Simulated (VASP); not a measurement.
Consider the following.

```yaml
crystal:
  lattice:
    - [0.00000, 2.85219, 2.85219]
    - [2.85219, 0.00000, 2.85219]
    - [2.85219, 2.85219, 0.00000]
  atoms:
    - { symbol: Li, position: [0.25000, 0.25000, 0.25000] }
    - { symbol: Li, position: [0.75000, 0.75000, 0.75000] }
    - { symbol: S, position: [0.02630, 0.97370, 0.02630] }
```

All values below come from PBE GGA, VASP's PBE PAW potentials (set 64) (plane waves; VASP 6.6.1). Run with 600 eV cut-off, 8×8×8 Γ-centred mesh, Gaussian smearing of 0.050 eV, potentials Li_sv S.

Give the force on each atom (eV/Å).

```json
[
 {"atom": "Li1", "Fx": "0.000", "Fy": "0.273", "Fz": "0.000"},
 {"atom": "Li2", "Fx": "0.000", "Fy": "0.273", "Fz": "0.000"},
 {"atom": "S3", "Fx": "0.000", "Fy": "-0.546", "Fz": "0.000"}
]
```

Give the stress tensor in GPa (positive for a compressed cell).

```
0.47  0.00  0.00
0.00  0.10  0.00
0.00  0.00  0.47
```
The pressure is its mean diagonal, 0.35 GPa.

The compound is Li2S in the antifluorite structure. This cell was strained or had an atom moved on purpose.
